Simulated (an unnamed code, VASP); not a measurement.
## SnSeS (2H SnSSe monolayer): VASP beside the unnamed code

Wanted: the spread between two codes on one cell, functional and k mesh. Of the first pair: The structure shown is the end of the unnamed-code relaxation below.

Calculated with the unnamed code; plane waves, with VASP 6.6.1 beside it; PBE.

**1. Set-up**

The cell holds 3 atoms: 1 Sn, 1 S and 1 Se. Cell: a = 3.707 Å, b = 3.707 Å, c = 16.250 Å, α = 90.0°, β = 90.0°, γ = 120.0°. As first built, before any earlier steps moved the atoms or strained the cell (in the runner's words): own sheet built from covalent radii; start for a relaxation. Vacuum lies along c.

**2. The unnamed code: relaxation, PBE**

The unnamed code runs on its default PAW (the set named soft_2) files.

This run makes the geometry at which the two programs are then compared.

Contents of input.yaml:

```yaml
crystal:
  lattice:
    - [3.707249428, 0.0, 0.0]
    - [-1.853624714, 3.2105721828, 0.0]
    - [0.0, 0.0, 16.25]
  atoms:
    - { symbol: Sn, position: [0.0, 0.0, 0.5033783182] }
    - { symbol: S, position: [0.3333333333, 0.6666666667, 0.6010795997] }
    - { symbol: Se, position: [0.3333333333, 0.6666666667, 0.3955420821] }
kpoints:
  mp_grid: { grid: [7, 7, 1] }
scf:
  occupations: { method: fermi_dirac, width: 0.05 }
  max_iter: 100
hamiltonian:
  xc: pbe
relax:
  adjacent_minimum: "off"
  f_tol: 0.01
  max_steps: 60
  cell: { fix: [c, alpha, beta] }
```

Launch:

```
$ dft run input.yaml --threads 4 --pin off --max-ram 10240MiB --backend cpu --events-out ev --progress --plain --runs-dir out
```

Numbers of over 12 decimals in the logs are rounded to 6 here.

The log of the run:

```text
Engine: dft, aarch64-unknown-linux-gnu
Pseudopotentials: kind: paw
Pseudopotential: Sn, paw, valence charge 14, recommended cutoff 420 eV (normal), Sn.paw
Pseudopotential: S, paw, valence charge 6, recommended cutoff 420 eV (normal), S.paw
Pseudopotential: Se, paw, valence charge 16, recommended cutoff 420 eV (normal), Se.paw
Functional definition: PBE
  parameter kappa = 0.804
  parameter beta = 0.066725
  exchange = pbe_x(kappa = kappa, mu = beta*pi^2/3)
  correlation = pbe_c(beta = beta)
Crystal: 3 atoms, lattice volume = 193.414 Å³
Basis set: ecut = 420 eV, 3799 PW (Γ), exchange–correlation on 50×50×240 points (8 copies of the dense FFT grid, shifted against one another)
Bands: 22, of which v1, the nominal top of the filled ones, is band 18 counted from 1 (17 counted from 0)
Symmetry: 6 space group operations
Space group: P3m1 (ITA 156), of the structure as read, at distance tolerance 5.8e-5 Å
k-points: 8 of 49 (time reversal used)
Non-local potential: Sn, projectors of the file, l = 0: 2, l = 1: 2, l = 2: 2, l = 3: 2
Non-local potential: S, projectors of the file, l = 0: 2, l = 1: 2, l = 2: 2
Non-local potential: Se, projectors of the file, l = 0: 2, l = 1: 2, l = 2: 3, l = 3: 1
PAW form: soft (Blöchl's): semilocal exchange-correlation on the pseudo side does not see the compensation charge
PAW one-centre angular grid: Sn, 590 points (default); XC on 64 Gauss nodes
PAW one-centre angular grid: S, 110 points (default); XC on 64 Gauss nodes
PAW one-centre angular grid: Se, 590 points (default); XC on 64 Gauss nodes
Initial density: superposition of atomic densities (neutral atoms: chi_scale 0, normalization atom), corrected by the library's trained network
Initial wavefunctions: pseudopotential atomic-orbital guess
Functional: x = pbe(κ = 0.804, μ = 0.219515), c = pbe(β = 0.066725)
SCF iter   1: F=—  HF=-12395.576745 eV  |F-HF|=—  |Δ(HF+E_count)|=         —  Δρ=2.39e-3  dr2=2.52e-2  ethr=1.77e-3  ⟨swp⟩=8.5  Hψ=996  notcnv=0
preconditioner: auto → Resta (q_TF=auto, 2.062 Å⁻¹)  ε∞=2.4  [insulator: Δε(μ)=0.366 eV  Ē_g=8.892 eV  σ=0.050 eV  W_gap=0.94  n_scr=28 (ndim 8)  ℏωp=10.7 eV  f_vac=0.592  D(μ)=0.14/eV (n_scr^D=0)  ε∞_Penn≈2.4  vacuum switching on, ρ_ref=5.7e-3 e/Å³]
SCF iter   2: F=—  HF=-12395.574783 eV  |F-HF|=—  |Δ(HF+E_count)|=   1.96e-3  Δρ=1.33e-3  dr2=1.41e-2  ethr=7.00e-5  ⟨swp⟩=2.2  Hψ=315  notcnv=0
preconditioner: auto → LDOS  [insulator: Δε(μ)=0.271 eV  Ē_g=8.868 eV  σ=0.050 eV  W_gap=0.86  n_scr=28 (ndim 8)  ℏωp=10.7 eV  f_vac=0.592  D(μ)=0.34/eV (n_scr^D=2)  ε∞_Penn≈2.5  β→1.0]
SCF iter   3: F=—  HF=-12395.574036 eV  |F-HF|=—  |Δ(HF+E_count)|=   7.47e-4  Δρ=5.32e-4  dr2=1.46e-3  ethr=3.91e-5  ⟨swp⟩=2.0  Hψ=223  notcnv=0
SCF iter   4: F=—  HF=-12395.574152 eV  |F-HF|=—  |Δ(HF+E_count)|=   1.16e-4  Δρ=1.71e-4  dr2=1.05e-4  ethr=4.07e-6  ⟨swp⟩=2.1  Hψ=224  notcnv=0
SCF iter   5: F=—  HF=-12395.574187 eV  |F-HF|=—  |Δ(HF+E_count)|=   3.45e-5  Δρ=4.50e-5  dr2=5.77e-6  ethr=2.92e-7  ⟨swp⟩=2.1  Hψ=245  notcnv=0
SCF iter   6: F=—  HF=-12395.574221 eV  |F-HF|=—  |Δ(HF+E_count)|=   3.43e-5  Δρ=1.35e-5  dr2=3.65e-7  ethr=1.60e-8  ⟨swp⟩=2.2  Hψ=262  notcnv=0
SCF iter   7: F=-12395.574221 eV  HF=-12395.574221 eV  |F-HF|=4.38e-8  |Δ(HF+E_count)|=   3.59e-7  Δρ=3.49e-6  dr2=1.55e-8  ethr=2.78e-10  ⟨swp⟩=5.4  Hψ=685  notcnv=0
SCF 1 converged in 7 iterations: F = -12395.574221 eV  dr2 = 1.55e-8
  greatest PAW one-centre occupation: 1.000 electrons in one spin orbital (limit 2), on the Se atom at site 2 (counted from 0), in its partial waves of l = 2
relax step   1: F+E_penalty+E_count = -12395.57422136 eV  Δ(F+E_penalty+E_count) = +0.000e0 eV  max|allowed force component| = 2.760e-2 eV/Å  Δτ_max = 0.0000 Å  P = -0.010 GPa  Ω = 193.414 Å³  fix = [c, alpha, beta]  reactions: c -0.022 GPa  (7 SCF iters, dr2 threshold 1.00e-7 eV, accepted)
[...]
relax step   2: F+E_penalty+E_count = -12395.57418602 eV  Δ(F+E_penalty+E_count) = +3.535e-5 eV  max|allowed force component| = 3.303e-2 eV/Å  Δτ_max = 0.0035 Å  P = +0.013 GPa  Ω = 193.470 Å³  energy of the carried Pulay correction = -4.736e-6 eV  fix = [c, alpha, beta]  (5 SCF iters, dr2 threshold 4.76e-8 eV, rejected (line search))
[...]
relax step   3: F+E_penalty+E_count = -12395.57425249 eV  Δ(F+E_penalty+E_count) = -3.113e-5 eV  max|allowed force component| = 8.125e-3 eV/Å  Δτ_max = 0.0015 Å  P = -0.003 GPa  Ω = 193.371 Å³  energy of the carried Pulay correction = +3.623e-6 eV  fix = [c, alpha, beta]  reactions: c -0.016 GPa  (7 SCF iters, accepted)
[...]
relax step   4: F+E_penalty+E_count = -12395.57424676 eV  Δ(F+E_penalty+E_count) = +5.737e-6 eV  max|allowed force component| = 8.123e-3 eV/Å  Δτ_max = 0.0000 Å  P = -0.003 GPa  Ω = 193.371 Å³  fix = [c, alpha, beta]  reactions: c -0.015 GPa  stress off target by 3.69e-3 GPa on what of the cell is left free  SCF on the basis re-selected at this cell (its energy is not comparable with the rows above)  (5 SCF iters)
basis re-selected at this cell: Δ(F+E_penalty+E_count) = +5.737e-6 eV, ΔP = +0.000 GPa vs the last step (what re-selecting the basis moved, of the pressure what is left beyond the Pulay correction that the steps carried, after the strain that the cell walked since its last selection, with what the two solves' SCF thresholds leave and, on support functions, any second-order correction that the steps lacked; it is no m [...]
SCF converged after 5 iterations
Free energy (F): -12395.574247 eV
Harris-Foulkes:  -12395.574247 eV  (|F-HF|=2.55e-11)
Internal energy: -12395.571426 eV  (E = F + TS)
E sigma→0 (E₀):  -12395.572836 eV
Entropy (-TS):   -0.002821 eV (-0.940 meV/atom)
Fermi energy:    -0.522318 eV
--- Per-component energies (eV) ---
  E_band       = -796.967931
  E_kinetic    = 410.579188
  E_local      = -17212.519876  (includes V_loc(G=0)·N_el)
  E_nonlocal   = -597.972682
  E_hartree    = 8515.080936
  E_xc         = -581.167485
  E_vxc        = -278.432116  (∫ρ·V_xc dr)
  E_paw        = -6652.675183  (= ΣΔE_a)
  E_vpaw       = -148.783500  (= ΣTr[D̂ρ^β])
  E_aug_tail   = -0.000588  (compensation charges beyond the density's cutoff)
  E_ewald      = 3723.104264
  E_smearing   = -0.002821  (= −TS)
  E_closure    = 0.000000  (closes the sum)
  Σ components = -12395.574247   (vs F -12395.574247, Δ=0.00e0)
--- Forces (eV/Å), atoms counted from 1 ---
  atom   1  Sn     0.00000000     0.00000000     0.00542316
  atom   2  S     -0.00000000    -0.00000000    -0.00812336
  atom   3  Se    -0.00000000    -0.00000000     0.00269952
  max |Σ_I F_I| component: 6.75e-7 eV/Å
--- Stress (GPa, compression-positive) ---
        0.003694       0.000000      -0.000000
        0.000000       0.003694      -0.000000
       -0.000000      -0.000000      -0.015347
  P = ⅓ Tr σ = -0.0027 GPa (-0.027 kbar)
--- Relaxed structure (3 steps of the walk, 2 accepted, 1 SCFs on fresh bases) ---
  F+E_penalty+E_count = -12395.57424676 eV   max|allowed force component| = 8.123e-3 eV/Å   (the final SCF, on the basis selected at the relaxed cell)
  cell:  # Å, volume = 193.3709 Å³
    - [3.706838, 0, 0]
    - [-1.853419, 3.210216, 0]
    - [0, 0, 16.25]
  atoms:
    - { symbol: Sn, position: [0, -3.700743415524894e-17, 0.503285] }
    - { symbol: S, position: [0.333333, 0.666667, 0.601116] }
    - { symbol: Se, position: [0.333333, 0.666667, 0.395599] }
```

Wall time 2.9 s (4 threads of Arm Neoverse V2, shared host); peak memory 0.46 GiB.

**3. VASP: single point, PBE, cell relaxed in part, pair 1**

The same cell, functional, mesh and smearing now go to VASP, with its own data sets.

Lines of VASP's logs that name or quote its potential files are left out.

Contents of INCAR:

```
SYSTEM = SnSeS
PREC = Accurate
ENCUT = 500
EDIFF = 1E-06
NELM = 120
ISMEAR = -1
SIGMA = 0.05
LREAL = .FALSE.
ALGO = Normal
GGA = PE
NBANDS = 19
LORBIT = 11
LWAVE = .FALSE.
LCHARG = .FALSE.
ISIF = 2
LASPH = .TRUE.
GGA_COMPAT = .FALSE.
EFERMI = MIDGAP
```

Contents of POSCAR:

```
SnSeS
1.0
    3.7068379168      0.0000000000      0.0000000000
   -1.8534189584      3.2102158037      0.0000000000
    0.0000000000      0.0000000000     16.2500000000
Sn S Se
1 1 1
Direct
    0.0000000000      0.0000000000      0.5032848391
    0.3333333333      0.6666666667      0.6011157737
    0.3333333333      0.6666666667      0.3955993872
```

Contents of KPOINTS:

```
Automatic mesh
0
Gamma
7 7 1
0 0 0
```

Potentials, in the order of the species: Sn_d, S and Se (PBE family, release 64).

Launch:

```
$ mpirun -np 1 vasp_std
```

The log of the run:

```text
[banner, memory and clock lines left out]
running    1 mpi-ranks, on    1 nodes
 distrk:  each k-point on    1 cores,    1 groups
 distr:  one band on    1 cores,    1 groups

 POSCAR found type information on POSCAR SnS Se
 POSCAR found :  3 types and       3 ions
 LDA part: xc-table for (Slater+PW92), standard interpolation
 POSCAR, INCAR and KPOINTS ok, starting setup
 FFT: planning ... GRIDC
 FFT: planning ... GRID_SOFT
 FFT: planning ... GRID
 WAVECAR not read
 entering main loop
       N       E                     dE             d eps       ncg     rms          rms(c)
DAV:   1     0.195175362794E+03    0.19518E+03   -0.11561E+04   320   0.118E+03
DAV:   2     0.104559548521E+02   -0.18472E+03   -0.17987E+03   396   0.256E+02
DAV:   3    -0.114719294044E+02   -0.21928E+02   -0.21832E+02   375   0.106E+02
DAV:   4    -0.121758772248E+02   -0.70395E+00   -0.70306E+00   391   0.216E+01
DAV:   5    -0.121959505028E+02   -0.20073E-01   -0.20073E-01   425   0.358E+00    0.633E+00
DAV:   6    -0.117055337425E+02    0.49042E+00   -0.12570E+00   435   0.104E+01    0.450E+00
DAV:   7    -0.116820080375E+02    0.23526E-01   -0.32440E-01   350   0.334E+00    0.131E+00
DAV:   8    -0.116794271824E+02    0.25809E-02   -0.38389E-02   376   0.162E+00    0.375E-01
DAV:   9    -0.116795032443E+02   -0.76062E-04   -0.29988E-03   328   0.357E-01    0.162E-01
DAV:  10    -0.116795884385E+02   -0.85194E-04   -0.72913E-04   415   0.173E-01    0.100E-01
DAV:  11    -0.116796281192E+02   -0.39681E-04   -0.10927E-04   344   0.584E-02    0.340E-02
DAV:  12    -0.116796550820E+02   -0.26963E-04   -0.21175E-05   368   0.299E-02    0.170E-02
DAV:  13    -0.116796767305E+02   -0.21649E-04   -0.13216E-05   378   0.177E-02    0.899E-03
DAV:  14    -0.116797079757E+02   -0.31245E-04   -0.47979E-06   373   0.991E-03    0.892E-03
DAV:  15    -0.116797252988E+02   -0.17323E-04   -0.96681E-07   334   0.513E-03    0.526E-03
DAV:  16    -0.116797615339E+02   -0.36235E-04   -0.33084E-06   282   0.608E-03    0.291E-03
DAV:  17    -0.116797701400E+02   -0.86061E-05   -0.49493E-07   332   0.201E-03    0.125E-03
DAV:  18    -0.116797737065E+02   -0.35665E-05   -0.23694E-07   315   0.223E-03    0.144E-03
DAV:  19    -0.116797742742E+02   -0.56774E-06   -0.14052E-08   284   0.671E-04
   1 F= -.11679774E+02 E0= -.11678329E+02  d E =-.289083E-02
```

From OUTCAR (step 3):

```text
ion  position               nearest neighbor table
   1  0.000  0.000  0.503-   2 2.67   2 2.67   2 2.67   3 2.76   3 2.76   3 2.76
   2  0.333  0.667  0.601-   1 2.67   1 2.67   1 2.67
   3  0.333  0.667  0.396-   1 2.76   1 2.76   1 2.76

  LATTYP: Found a hexagonal cell.
 ALAT       =     3.7068379168
 C/A-ratio  =     4.3837902721

 Subroutine GETGRP returns: Found  6 space group operations
 (whereof  6 operations were pure point group operations)

The static configuration has the point symmetry C_3v.

 Found      8 irreducible k-points:

   k-points           NKPTS =      8   k-points in BZ     NKDIM =      8   number of bands    NBANDS=     19

   dimension x,y,z NGX =    28 NGY =   28 NGZ =  120
   dimension x,y,z NGXF=    56 NGYF=   56 NGZF=  240

   ENCUT  =  500.0 eV  36.75 Ry    6.06 a.u.   6.76  6.76 29.63*2*pi/ulx,y,z

   NELECT =      26.0000    total number of electrons

 k-points in reciprocal lattice and weights: Automatic mesh
   0.00000000  0.00000000  0.00000000       0.020
   0.14285714  0.00000000  0.00000000       0.122
   0.28571429  0.00000000  0.00000000       0.122
   0.42857143 -0.00000000  0.00000000       0.122
   0.14285714  0.14285714  0.00000000       0.122
   0.28571429  0.14285714  0.00000000       0.245
   0.42857143  0.14285714  0.00000000       0.122
   0.28571429  0.28571429  0.00000000       0.122

 average (electrostatic) potential at core
       1-109.1424       2 -92.9192       3 -59.5265

 E-fermi :  -1.6270

 k-point     1 :       0.0000    0.0000    0.0000
  band No.  band energies     occupation
    ...
      9      -3.5357      2.00000
     10      -2.9193      2.00000
     11      -2.9193      2.00000
     12      -1.7492      1.84030
     13      -1.7492      1.84030
     14      -1.1904      0.00032
     15       2.0810      0.00000
     16       2.5951      0.00000
     17       2.5951      0.00000
     18       3.4391      0.00000
    ...

 k-point     2 :       0.1429    0.0000    0.0000
  band No.  band energies     occupation
    ...
      9      -4.1540      2.00000
     10      -3.5352      2.00000
     11      -3.2237      2.00000
     12      -2.7355      2.00000
     13      -1.9420      1.99633
     14      -0.4251      0.00000
     15       1.8706      0.00000
     16       2.9294      0.00000
     17       2.9682      0.00000
     18       3.7147      0.00000
    ...

 k-point     3 :       0.2857    0.0000    0.0000
  band No.  band energies     occupation
    ...
      9      -5.4516      2.00000
     10      -4.7151      2.00000
     11      -3.8044      2.00000
     12      -2.7844      2.00000
     13      -2.2847      2.00000
     14      -0.7439      0.00000
     15       1.2109      0.00000
     16       3.1296      0.00000
     17       3.3436      0.00000
     18       4.2616      0.00000
    ...

  Total       -0.0066478     -0.0066478     -0.0218610      0.0000000      0.0000000      0.0000000
  in kB       -0.0550807     -0.0550807     -0.1811299      0.0000000      0.0000000      0.0000000
  external PRESSURE =      -0.0970971 kB  Pullay stress =       0.0000000 kB

  energy-cutoff  :      500.00
  volume of cell :      193.37
      direct lattice vectors                 reciprocal lattice vectors
     3.706837917  0.000000000  0.000000000     0.269771709  0.155752769  0.000000000
    -1.853418958  3.210215804  0.000000000     0.000000000  0.311505538  0.000000000
     0.000000000  0.000000000 16.250000000     0.000000000  0.000000000  0.061538462

 POSITION                                       TOTAL-FORCE (eV/Angst)
 -----------------------------------------------------------------------------------
      0.00000      0.00000      8.17838        -0.000000     -0.000000      0.020730
     -0.00000      2.14014      9.76813         0.000000      0.000000     -0.011660
     -0.00000      2.14014      6.42849         0.000000      0.000000     -0.009070
 -----------------------------------------------------------------------------------
    total drift:                               -0.000000     -0.000000      0.000118

  FREE ENERGIE OF THE ION-ELECTRON SYSTEM (eV)
  ---------------------------------------------------
  free  energy   TOTEN  =       -11.6797742742 eV

  energy  without entropy=      -11.6768834476  energy(sigma->0) =      -11.67832886

 total charge
# of ion       s       p       d       tot
------------------------------------------
    1        1.061   0.956  10.079  12.096
    2        1.371   2.291   0.000   3.662
    3        1.490   2.283   0.025   3.798
--------------------------------------------------
tot          3.922   5.530  10.105  19.557

[... 3 further parts left out ...]
```

**4. Comparison**

Known differences besides the potentials themselves: the data sets hold 36 valence electrons in the unnamed code (on its default PAW (the set named soft_2) files) and 26 in VASP; the cutoff is 420 eV in the unnamed code and 500 eV in VASP; the unnamed code's pressure holds a Pulay correction, VASP's none. Total energies have different zeros and are not compared.

Compared:

```csv
quantity,unnamed code,VASP,difference
pressure (GPa),0.00,-0.01,+0.01
gap on the k mesh (eV),0.302,0.299,+0.004
```

The largest component of a force difference here is 15 meV/Å. A gap on the mesh is an upper bound, since the band edges may lie between its points. Where the cell holds vacuum, a pressure given here is an average over it and none of the material.

**5. The unnamed code: relaxation, PBE**

The two programs are compared at the cell with which this relaxation starts, whose forces are those of its first step.

The structure compared here is the start of the unnamed-code relaxation; VASP solves that cell, so the two are compared at the walk's first step.

Contents of input.yaml:

```yaml
crystal:
  lattice:
    - [3.20411, 0.0, 0.0]
    - [-1.602055, 2.774841, 0.0]
    - [0.0, 0.0, 16.25]
  atoms:
    - { symbol: Sn, position: [0.0, 0.0, 0.50456922] }
    - { symbol: S, position: [0.33333333, 0.66666667, 0.59781025] }
    - { symbol: Se, position: [0.33333333, 0.66666667, 0.39762053] }
kpoints:
  mp_grid: { grid: [6, 6, 1] }
scf:
  occupations: { method: fermi_dirac, width: 0.05 }
  max_iter: 100
hamiltonian:
  xc: pbe
relax:
  adjacent_minimum: "off"
  f_tol: 0.05
  max_steps: 40
  cell: { fix: [c, alpha, beta] }
```

Launch:

```
$ dft run input.yaml --threads 4 --pin off --max-ram 10240MiB --backend cpu --events-out ev --progress --plain --runs-dir out
```

The log of the run:

```text
[...]
Crystal: 3 atoms, lattice volume = 144.477 Å³
Basis set: ecut = 420 eV, 2899 PW (Γ), exchange–correlation on 48×48×240 points (8 copies of the dense FFT grid, shifted against one another)
Bands: 22, of which v1, the nominal top of the filled ones, is band 18 counted from 1 (17 counted from 0)
Symmetry: 6 space group operations
[...]
k-points: 7 of 36 (time reversal used)
[...]
P = ⅓ Tr σ = 0.0117 GPa (0.117 kbar)
--- Relaxed structure (7 steps of the walk, 7 accepted, 2 SCFs on fresh bases) ---
[...]
cell:  # Å, volume = 193.4139 Å³
    - [3.707249, 0, 0]
    - [-1.853625, 3.210572, 0]
    - [0, 0, 16.25]
  atoms:
    - { symbol: Sn, position: [-3.700743401630845e-17, -2.467162295326583e-17, 0.503378] }
    - { symbol: S, position: [0.333333, 0.666667, 0.601080] }
    - { symbol: Se, position: [0.333333, 0.666667, 0.395542] }
[key lines of the parts left out:]
SCF converged after 6 iterations
Free energy (F): -12395.565362 eV
Fermi energy:    -0.564758 eV
```

Run time: 5.6 s. Hardware: 4 threads of Arm Neoverse V2, shared host; peak memory 0.46 GiB.

[end of part 1 of 2]

[Lines on the potential files, build, host, timing and source positions are cut from VASP's logs without a mark.]

[Logs are printed without paths, hosts, clocks, repeated set-up lines and the standing remarks that a program may print on its own settings, such as how far it seeks lower states.]

[Hosts, paths, dates, database ids (printed as entryN), source tags and the programs' standing remarks are cut or masked in the printed files.]

[VASP runs that did not converge can be left out without a line of their own.]
